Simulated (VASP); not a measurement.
# Ge2Sb2Te5: the band gap up a ladder of functionals, part 4 of 5

Aim: the band gap of Ge2Sb2Te5 at many levels of theory on one cell, with the cost of each. LASPH is on for some levels and off for others; the table marks which. The start is a computed cell from the Materials Project.

VASP 6.6.1, plane waves and PAW; the level of theory is named at each step.

Still holding for the runs below: Spin-orbit coupling is off here; with elements this heavy it splits and shifts levels by tenths of an eV or more.

So far, least gap on mesh and path (eV): step 2 (bands, level LDA, k 4×4×1) 0.207; step 3 (bands, level PBEsol, k 4×4×1) 0.213; step 4 (bands, level PBE, k 4×4×1) 0.228; step 6 (bands, level TB-mBJ, k 4×4×1) 0.311.

## Step 8: Bands with SCAN, k 4×4×1

This step: SCAN; plane waves and PAW (Ge_d, Sb, Te) (VASP 6.6.1).

SCAN adds the kinetic-energy density; it is numerically more delicate than r2SCAN.

Contents of INCAR:

```
SYSTEM = Ge2Sb2Te5
PREC = Accurate
ENCUT = 410
EDIFF = 1E-06
NELM = 100
ISMEAR = 0
SIGMA = 0.02
LREAL = .FALSE.
ALGO = Normal
METAGGA = SCAN
LASPH = .TRUE.
NBANDS = 56
LORBIT = 11
LWAVE = .FALSE.
LCHARG = .FALSE.
KPAR = 2
NCORE = 4
```

Contents of POSCAR:

```
Ge2Sb2Te5
1.0
    4.2940644248      0.0000000000      0.0000000000
   -2.1470322124      3.7187688774      0.0000000000
    0.0000000000      0.0000000000     17.1013460000
Ge Sb Te
2 2 5
Direct
    0.3333333300      0.6666666700      0.8971050000
    0.6666666700      0.3333333300      0.1028950000
    0.0000000000      0.0000000000      0.6799320000
    0.0000000000      0.0000000000      0.3200680000
    0.0000000000      0.0000000000      0.0000000000
    0.6666666700      0.3333333300      0.7984580000
    0.3333333300      0.6666666700      0.2015420000
    0.3333333300      0.6666666700      0.5801080000
    0.6666666700      0.3333333300      0.4198920000
```

Contents of KPOINTS:

```
Automatic mesh
0
Gamma
4 4 1
0 0 0
```

Contents of KPOINTS_OPT:

```
Line mode
12
Line-mode
Reciprocal
  0.00000000   0.00000000   0.00000000 GAMMA
  0.50000000   0.00000000   0.00000000 M

  0.50000000   0.00000000   0.00000000 M
  0.33333333   0.33333333   0.00000000 K

  0.33333333   0.33333333   0.00000000 K
  0.00000000   0.00000000   0.00000000 GAMMA

  0.00000000   0.00000000   0.00000000 GAMMA
  0.00000000   0.00000000   0.50000000 A

  0.00000000   0.00000000   0.50000000 A
  0.50000000   0.00000000   0.50000000 L

  0.50000000   0.00000000   0.50000000 L
  0.33333333   0.33333333   0.50000000 H

  0.33333333   0.33333333   0.50000000 H
  0.00000000   0.00000000   0.50000000 A

  0.50000000   0.00000000   0.50000000 L
  0.50000000   0.00000000   0.00000000 M

  0.33333333   0.33333333   0.00000000 K
  0.33333333   0.33333333   0.50000000 H
```

Potentials, in the order of the species: Ge_d, Sb and Te (PBE family, release 64).

Started as:

```console
> mpirun -np 8 vasp_std
```

Output:

```text
[... set-up lines as in an earlier step ...]
 entering main loop
       N       E                     dE             d eps       ncg     rms          rms(c)
DAV:   1     0.271906701015E+03    0.27191E+03   -0.23704E+04   592   0.146E+03
DAV:   2    -0.217684450240E+03   -0.48959E+03   -0.45785E+03   472   0.502E+02
DAV:   3    -0.302930873220E+03   -0.85246E+02   -0.83085E+02   536   0.119E+02
DAV:   4    -0.308083518861E+03   -0.51526E+01   -0.51228E+01   528   0.365E+01
[...]
DAV:  20    -0.299653675854E+03   -0.18715E-04   -0.43145E-06   480   0.990E-03    0.714E-03
DAV:  21    -0.299653683743E+03   -0.78885E-05   -0.11719E-06   352   0.514E-03    0.477E-03
DAV:  22    -0.299653682823E+03    0.91933E-06   -0.10094E-06   336   0.439E-03
   1 F= -.29965368E+03 E0= -.29965368E+03  d E =-.337880E-09
 Start KPOINTS_OPT (optional k-point list driver)
k-point batch [1-4\108]
       N       E                     dE             ncg
DAV:   1     0.990380307997E+03    0.49099E+03      584
DAV:   2    -0.998959608220E+03   -0.19893E+04      472
DAV:   3    -0.136505113304E+04   -0.36609E+03      536
DAV:   4    -0.138806908855E+04   -0.23018E+02      528
[...]
DAV:   8    -0.138880476084E+04   -0.36176E-04      544
DAV:   9    -0.138880476257E+04   -0.17269E-05      440
DAV:  10    -0.138880476266E+04   -0.95419E-07      320
[...]
k-point batch [105-108\108]
       N       E                     dE             ncg
DAV:   1     0.756236783575E+03   -0.66492E+04      584
DAV:   2    -0.121946121612E+04   -0.19757E+04      496
DAV:   3    -0.155685997632E+04   -0.33740E+03      544
DAV:   4    -0.157632681088E+04   -0.19467E+02      552
DAV:   5    -0.157694953393E+04   -0.62272E+00      496
DAV:   6    -0.157697980272E+04   -0.30269E-01      584
DAV:   7    -0.157698140396E+04   -0.16012E-02      592
DAV:   8    -0.157698141962E+04   -0.15658E-04      608
DAV:   9    -0.157698142013E+04   -0.51645E-06      376
```

The job ended after 3.2 min (8 MPI ranks of Intel Xeon Platinum 8488C (Sapphire Rapids), shared host; peak memory 1.7 GiB).

OUTCAR, selected parts (step 8):

```text
  Total       -2.2211940     -2.2211940     -3.0225177      0.0000000      0.0000000      0.0000000
  in kB      -13.0316391    -13.0316391    -17.7329665      0.0000000      0.0000000      0.0000000
  external PRESSURE =     -14.5987483 kB  Pullay stress =       0.0000000 kB

 POSITION                                       TOTAL-FORCE (eV/Angst)
 -----------------------------------------------------------------------------------
     -0.00000      2.47918     15.34170         0.000000     -0.000000      0.045654
      2.14703      1.23959      1.75964         0.000000      0.000000     -0.045654
      0.00000      0.00000     11.62775         0.000000     -0.000000     -0.040594
      0.00000      0.00000      5.47359         0.000000      0.000000      0.040594
      0.00000      0.00000      0.00000         0.000000      0.000000      0.000000
      2.14703      1.23959     13.65471         0.000000      0.000000      0.123154
     -0.00000      2.47918      3.44664        -0.000000     -0.000000     -0.123154
     -0.00000      2.47918      9.92063        -0.000000      0.000000      0.278002
      2.14703      1.23959      7.18072        -0.000000      0.000000     -0.278002
 -----------------------------------------------------------------------------------
    total drift:                                0.000000      0.000000      0.000000

  FREE ENERGIE OF THE ION-ELECTRON SYSTEM (eV)
  ---------------------------------------------------
  free  energy   TOTEN  =      -299.6536828233 eV

  energy  without entropy=     -299.6536828229  energy(sigma->0) =     -299.65368282

[... 2 parts as in an earlier step ...]

[... 1 further part left out ...]
[key lines of the parts left out:]
E-fermi :   6.2003
```

Electronic bands along the path, in eV, zero at the valence-band top; v1 is the highest filled band, c1 the lowest empty one:

```csv
point,v4,v3,v2,v1,c1,c2,c3,c4
Γ,-1.37,-1.21,-0.91,0.00,0.16,0.16,0.31,0.84
0.55 of the way,-1.70,-1.33,-0.92,-0.64,0.65,0.81,1.05,1.54
M,-1.73,-1.65,-1.40,-0.88,0.40,0.95,0.95,1.22
0.55 of the way,-1.85,-1.48,-1.23,-0.90,0.52,1.15,1.25,1.61
K,-2.46,-0.85,-0.85,-0.73,0.63,0.63,0.89,2.69
0.45 of the way,-1.75,-1.21,-0.70,-0.66,0.57,0.85,0.90,1.64
Γ,-1.37,-1.21,-0.91,0.00,0.16,0.16,0.31,0.84
0.45 of the way,-1.40,-1.33,-0.83,-0.07,0.22,0.22,0.41,0.71
A,-1.46,-1.46,-0.76,-0.15,0.39,0.39,0.48,0.48
0.55 of the way,-1.53,-1.28,-1.16,-0.44,0.66,0.73,1.08,1.31
L,-2.20,-1.93,-1.40,-0.59,0.30,0.46,1.54,1.63
0.55 of the way,-2.41,-1.67,-0.79,-0.77,0.54,0.80,1.59,1.66
H,-1.85,-1.46,-1.46,-1.35,1.49,1.49,1.72,1.72
0.45 of the way,-1.51,-1.25,-1.03,-0.80,0.93,1.04,1.23,1.23
A,-1.46,-1.46,-0.76,-0.15,0.39,0.39,0.48,0.48
jump to L,-2.20,-1.93,-1.40,-0.59,0.30,0.46,1.54,1.63
0.45 of the way,-2.07,-1.55,-1.49,-0.78,0.53,0.61,0.92,1.57
M,-1.73,-1.65,-1.40,-0.88,0.40,0.95,0.95,1.22
jump to K,-2.46,-0.85,-0.85,-0.73,0.63,0.63,0.89,2.69
0.55 of the way,-2.16,-1.17,-1.17,-1.04,1.01,1.01,1.24,2.22
H,-1.85,-1.46,-1.46,-1.35,1.49,1.49,1.72,1.72
```

Of the projections kept (Ge, Sb, Te), the largest for each band there; the rest of the weight can lie on other orbitals:

```csv
point,v4,v3,v2,v1,c1,c2,c3,c4
Γ,Te 0.95,Te 0.58,Te 0.55,Te 0.70,Ge 0.38,Ge 0.38,Te 0.39,Te 0.47
M,Te 0.87,Te 0.94,Te 0.62,Te 0.64,Sb 0.35,Ge 0.43,Te 0.54,Te 0.46
K,Te 0.63,Te 0.83,Te 0.83,Te 0.81,Ge 0.35,Ge 0.35,Sb 0.39,Te 0.55
Γ,Te 0.95,Te 0.58,Te 0.55,Te 0.70,Ge 0.38,Ge 0.38,Te 0.39,Te 0.47
A,Te 0.93,Te 0.93,Te 0.53,Te 0.64,Ge 0.46,Ge 0.46,Sb 0.50,Sb 0.50
L,Te 0.56,Te 0.78,Te 0.95,Te 0.69,Te 0.35,Ge 0.37,Te 0.50,Te 0.65
```

The gap is 0.14 eV, indirect, from Γ to a point between the labelled ones. The direct gap lies only 0.018 eV higher. Against LDA that is -0.07 eV; this run took 2.6 times the core time.

## Step 9: Starting orbitals for the hybrid

This step: PBE; plane waves and PAW (Ge_d, Sb, Te) (VASP 6.6.1).

A hybrid converges badly from random orbitals, so a cheap semilocal run writes a WAVECAR on the same mesh first.

Contents of INCAR:

```
SYSTEM = Ge2Sb2Te5
PREC = Accurate
ENCUT = 410
EDIFF = 1E-05
NELM = 100
ISMEAR = 0
SIGMA = 0.02
LREAL = .FALSE.
ALGO = Normal
GGA = PE
NBANDS = 43
LORBIT = 11
LWAVE = .TRUE.
LCHARG = .FALSE.
KPAR = 2
NCORE = 4
```

POSCAR is that of step 8.

KPOINTS is that of step 8.

Started as:

```console
> mpirun -np 8 vasp_std
```

Output:

```text
[... set-up lines as in an earlier step ...]
 entering main loop
       N       E                     dE             d eps       ncg     rms          rms(c)
DAV:   1     0.544088592538E+03    0.54409E+03   -0.24047E+04   420   0.183E+03
DAV:   2     0.576699771533E+02   -0.48642E+03   -0.46919E+03   360   0.515E+02
DAV:   3    -0.280893308752E+02   -0.85759E+02   -0.82557E+02   400   0.143E+02
DAV:   4    -0.340648454370E+02   -0.59755E+01   -0.59053E+01   413   0.454E+01
DAV:   5    -0.342782739908E+02   -0.21343E+00   -0.21269E+00   496   0.853E+00    0.108E+01
DAV:   6    -0.340707488574E+02    0.20753E+00   -0.77428E-01   509   0.418E+00    0.696E+00
DAV:   7    -0.342395189250E+02   -0.16877E+00   -0.12599E+00   426   0.497E+00    0.287E+00
DAV:   8    -0.340758515571E+02    0.16367E+00   -0.81209E-01   429   0.393E+00    0.755E-01
DAV:   9    -0.340730936860E+02    0.27579E-02   -0.86056E-02   416   0.125E+00    0.626E-01
DAV:  10    -0.340738395946E+02   -0.74591E-03   -0.89295E-03   434   0.343E-01    0.549E-01
DAV:  11    -0.340736374939E+02    0.20210E-03   -0.38500E-04   416   0.105E-01    0.527E-01
DAV:  12    -0.340739600496E+02   -0.32256E-03   -0.24101E-03   418   0.170E-01    0.570E-01
DAV:  13    -0.340739286726E+02    0.31377E-04   -0.76332E-04   389   0.944E-02    0.579E-01
DAV:  14    -0.340739190245E+02    0.96481E-05   -0.64620E-05   346   0.309E-02
   1 F= -.34073919E+02 E0= -.34073919E+02  d E =-.715217E-16
 writing wavefunctions
```

Wall time 7.4 s (8 MPI ranks); peak memory 1.4 GiB; 37 s of CPU time.

OUTCAR, selected parts (step 9):

```text
   k-points           NKPTS =      4   k-points in BZ     NKDIM =      4   number of bands    NBANDS=     43

   NELECT =      68.0000    total number of electrons

 E-fermi :   6.3827

 k-point     1 :       0.0000    0.0000    0.0000
  band No.  band energies     occupation
    ...
     30       4.9506      2.00000
     31       4.9506      2.00000
     32       5.0740      2.00000
     33       5.3821      2.00000
     34       6.2254      2.00000
     35       6.4934      0.00000
     36       6.4934      0.00000
     37       6.5385      0.00000
     38       7.1397      0.00000
     39       7.1397      0.00000
    ...

  Total       -0.1000286     -0.1000286     -0.8531681     -0.0000000      0.0000000      0.0000000
  in kB       -0.5868629     -0.5868629     -5.0054962     -0.0000000      0.0000000      0.0000000
  external PRESSURE =      -2.0597407 kB  Pullay stress =       0.0000000 kB

 POSITION                                       TOTAL-FORCE (eV/Angst)
 -----------------------------------------------------------------------------------
     -0.00000      2.47918     15.34170        -0.000000      0.000000      0.020379
      2.14703      1.23959      1.75964         0.000000      0.000000     -0.020379
      0.00000      0.00000     11.62775         0.000000      0.000000     -0.038573
      0.00000      0.00000      5.47359         0.000000     -0.000000      0.038573
      0.00000      0.00000      0.00000         0.000000      0.000000     -0.000000
      2.14703      1.23959     13.65471         0.000000      0.000000      0.104197
     -0.00000      2.47918      3.44664        -0.000000     -0.000000     -0.104197
     -0.00000      2.47918      9.92063         0.000000     -0.000000      0.162877
      2.14703      1.23959      7.18072         0.000000      0.000000     -0.162877
 -----------------------------------------------------------------------------------
    total drift:                                0.000000      0.000000      0.000000

  FREE ENERGIE OF THE ION-ELECTRON SYSTEM (eV)
  ---------------------------------------------------
  free  energy   TOTEN  =       -34.0739190245 eV

  energy  without entropy=      -34.0739190245  energy(sigma->0) =      -34.07391902

[... 7 parts as in an earlier step ...]

[... 7 further parts left out ...]
```

The gap is read on the k-mesh alone, so it is an upper bound where the band edges lie off the mesh.

A gap read on the k-mesh alone can miss the band edges.

This step gave:

- SCF cycles: 14
- bands: 43
- free energy (TOTEN): -34.07 eV
- Fermi energy: 6.383 eV
- pressure: -0.2060 GPa
- conduction bottom at k: 0, 0, 0
- gap on the k-mesh: 0.2680 eV
- least direct gap on the k-mesh: 0.2680 eV

Force by atom:

```csv
atom,x (eV/Å),y (eV/Å),z (eV/Å),size
Ge1,0.000,0.000,0.020,0.020
Ge2,0.000,0.000,-0.020,0.020
Sb3,0.000,0.000,-0.039,0.039
Sb4,0.000,0.000,0.039,0.039
Te5,0.000,0.000,0.000,0.000
Te6,0.000,0.000,0.104,0.104
Te7,0.000,0.000,-0.104,0.104
Te8,0.000,0.000,0.163,0.163
Te9,0.000,0.000,-0.163,0.163
```

## Step 10: Bands with HSE06, k 4×4×1

This step: HSE06; plane waves and PAW (Ge_d, Sb, Te) (VASP 6.6.1).

HSE06 mixes in a quarter of exact exchange at short range, at far higher cost; in semiconductors this cures much of the gap error, while metals seldom gain.

Contents of INCAR:

```
SYSTEM = Ge2Sb2Te5
PREC = Accurate
ENCUT = 410
EDIFF = 1E-06
NELM = 100
ISMEAR = 0
SIGMA = 0.02
LREAL = .FALSE.
ALGO = Normal
LHFCALC = .TRUE.
AEXX = 0.25
GGA = PE
HFSCREEN = 0.2
LASPH = .TRUE.
NBANDS = 43
PRECFOCK = Fast
LORBIT = 11
LWAVE = .FALSE.
LCHARG = .FALSE.
KPAR = 2
```

POSCAR is that of step 9.

KPOINTS is that of step 9.

KPOINTS_OPT, as its differences from that of step 8:

```diff
@@ -1,3 +1,3 @@
 Line mode
-12
+6
 Line-mode
```

The run starts from files that an earlier step left in the folder.

Started as:

```console
> mpirun -np 8 vasp_std
```

Output:

```text
[banner, memory and clock lines left out]
running    8 mpi-ranks, on    1 nodes
[...]
|                                                                             |
|           W    W    AA    RRRRR   N    N  II  N    N   GGGG   !!!           |
|           W    W   A  A   R    R  NN   N  II  NN   N  G    G  !!!           |
|           W    W  A    A  R    R  N N  N  II  N N  N  G       !!!           |
|           W WW W  AAAAAA  RRRRR   N  N N  II  N  N N  G  GGG   !            |
|           WW  WW  A    A  R   R   N   NN  II  N   NN  G    G                |
|           W    W  A    A  R    R  N    N  II  N    N   GGGG   !!!           |
|                                                                             |
|     For optimal performance we recommend to set                             |
|       NCORE = 2 up to number-of-cores-per-socket                            |
|     NCORE specifies how many cores store one orbital (NPAR=cpu/NCORE).      |
|     This setting can greatly improve the performance of VASP for DFT.       |
[...]
DAV:  14    -0.414936511063E+02   -0.92663E-06   -0.73492E-08   216   0.186E-03
   1 F= -.41493651E+02 E0= -.41493651E+02  d E =-.107070E-19
 Start KPOINTS_OPT (optional k-point list driver)
k-point batch [1-4\54]
       N       E                     dE             ncg
DAV:   1     0.920356335852E+03   -0.61311E+03      424
DAV:   2    -0.126092009655E+04   -0.21813E+04      360
DAV:   3    -0.168132515687E+04   -0.42041E+03      396
DAV:   4    -0.173243393650E+04   -0.51109E+02      408
[...]
DAV:   9    -0.173572324915E+04   -0.18891E-04      352
DAV:  10    -0.173572325053E+04   -0.13784E-05      268
DAV:  11    -0.173572325067E+04   -0.13383E-06      264
[...]
k-point batch [53-54\54]
       N       E                     dE             ncg
DAV:   1     0.412309504658E+04   -0.34941E+04      224
DAV:   2     0.305241989773E+04   -0.10707E+04      192
DAV:   3     0.286551971869E+04   -0.18690E+03      204
DAV:   4     0.285020131622E+04   -0.15318E+02      204
DAV:   5     0.284958092467E+04   -0.62039E+00      256
DAV:   6     0.284956285181E+04   -0.18073E-01      256
DAV:   7     0.284956250676E+04   -0.34505E-03      256
DAV:   8     0.284956249417E+04   -0.12586E-04      244
DAV:   9     0.284956249384E+04   -0.33603E-06      148
```

The job ended after 17 min (8 MPI ranks; peak memory 3.1 GiB; 2.3 h of CPU time).

OUTCAR, selected parts (step 10):

```text
 POSITION                                       TOTAL-FORCE (eV/Angst)
 -----------------------------------------------------------------------------------
     -0.00000      2.47918     15.34170         0.000000     -0.000000      0.016622
      2.14703      1.23959      1.75964        -0.000000      0.000000     -0.016622
      0.00000      0.00000     11.62775         0.000000     -0.000000     -0.232572
      0.00000      0.00000      5.47359         0.000000      0.000000      0.232572
      0.00000      0.00000      0.00000         0.000000      0.000000     -0.000000
      2.14703      1.23959     13.65471        -0.000000      0.000000      0.053786
     -0.00000      2.47918      3.44664         0.000000      0.000000     -0.053786
     -0.00000      2.47918      9.92063         0.000000     -0.000000      0.567329
      2.14703      1.23959      7.18072         0.000000      0.000000     -0.567329
 -----------------------------------------------------------------------------------
    total drift:                                0.000001      0.000000     -0.000003

  FREE ENERGIE OF THE ION-ELECTRON SYSTEM (eV)
  ---------------------------------------------------
  free  energy   TOTEN  =       -41.4936511063 eV

  energy  without entropy=      -41.4936511063  energy(sigma->0) =      -41.49365111

[... 1 part as in an earlier step ...]

[... 2 further parts left out ...]
[key lines of the parts left out:]
E-fermi :   6.1328
```

The k-mesh is coarse for exact exchange; levels may shift by about 0.1 eV on a finer one.

Electronic bands along the path, in eV, zero at the valence-band top; v1 is the highest filled band, c1 the lowest empty one:

```csv
point,v4,v3,v2,v1,c1,c2,c3,c4
Γ,-1.51,-1.18,-0.88,0.00,0.50,0.50,0.58,1.19
0.60 of the way,-1.91,-1.52,-1.11,-0.71,1.07,1.17,1.57,1.90
M,-1.87,-1.79,-1.45,-0.87,0.72,1.26,1.32,1.58
0.60 of the way,-1.98,-1.42,-1.30,-0.95,0.88,1.71,1.75,1.83
K,-2.58,-0.90,-0.90,-0.79,0.99,0.99,1.25,3.14
0.40 of the way,-1.93,-1.53,-0.91,-0.68,1.02,1.30,1.46,2.17
Γ,-1.51,-1.18,-0.88,0.00,0.50,0.50,0.58,1.19
0.40 of the way,-1.53,-1.30,-0.80,-0.04,0.55,0.55,0.65,1.09
A,-1.59,-1.55,-0.69,-0.12,0.75,0.75,0.81,0.81
0.40 of the way,-1.39,-1.24,-0.93,-0.60,1.18,1.24,1.33,1.51
L,-2.29,-2.05,-1.54,-0.59,0.59,0.82,1.91,1.95
0.60 of the way,-2.60,-1.72,-0.82,-0.81,0.91,1.16,1.98,2.02
H,-1.91,-1.49,-1.49,-1.44,1.89,1.89,2.07,2.07
0.40 of the way,-1.48,-1.36,-1.08,-0.72,1.11,1.36,1.53,1.62
A,-1.59,-1.55,-0.69,-0.12,0.75,0.75,0.81,0.81
jump to L,-2.29,-2.05,-1.54,-0.59,0.59,0.82,1.91,1.95
0.60 of the way,-2.09,-1.69,-1.52,-0.83,0.90,1.06,1.07,1.80
M,-1.87,-1.79,-1.45,-0.87,0.72,1.26,1.32,1.58
jump to K,-2.58,-0.90,-0.90,-0.79,0.99,0.99,1.25,3.14
0.40 of the way,-2.39,-1.08,-1.08,-0.97,1.21,1.21,1.45,2.83
H,-1.91,-1.49,-1.49,-1.44,1.89,1.89,2.07,2.07
```

Of the projections kept (Ge, Sb, Te), the largest for each band there; the rest of the weight can lie on other orbitals:

```csv
point,v4,v3,v2,v1,c1,c2,c3,c4
Γ,Te 0.95,Te 0.58,Te 0.56,Te 0.68,Sb 0.40,Sb 0.40,Te 0.40,Sb 0.45
M,Te 0.88,Te 0.94,Te 0.63,Te 0.61,Sb 0.38,Te 0.52,Ge 0.43,Sb 0.48
K,Te 0.64,Te 0.81,Te 0.81,Te 0.80,Sb 0.36,Sb 0.36,Sb 0.42,Te 0.53
Γ,Te 0.95,Te 0.58,Te 0.56,Te 0.68,Sb 0.40,Sb 0.40,Te 0.40,Sb 0.45
A,Te 0.94,Te 0.66,Te 0.53,Te 0.66,Ge 0.44,Ge 0.44,Sb 0.54,Sb 0.54
L,Te 0.55,Te 0.78,Te 0.95,Te 0.67,Sb 0.36,Ge 0.35,Te 0.49,Te 0.63
```

The gap is 0.48 eV, indirect, from Γ to a point between the labelled ones. The direct gap lies only 0.024 eV higher. Against LDA that is +0.27 eV; this run took 14 times the core time, on fewer points of the path.

[end of part 4 of 5]

[Lines on the potential files, build, host, timing and source positions are cut from VASP's logs without a mark.]

[Logs are printed without paths, hosts, clocks, repeated set-up lines and the standing remarks that a program may print on its own settings, such as how far it seeks lower states.]

[Hosts, paths, dates, database ids (printed as entryN), source tags and the programs' standing remarks are cut or masked in the printed files.]

[A measured line is paired with the nearest computed mode of its activity, which favours agreement.]

[In band tables of VASP the shares of atoms and orbitals are scaled to a sum of 1 inside the atoms' spheres.]
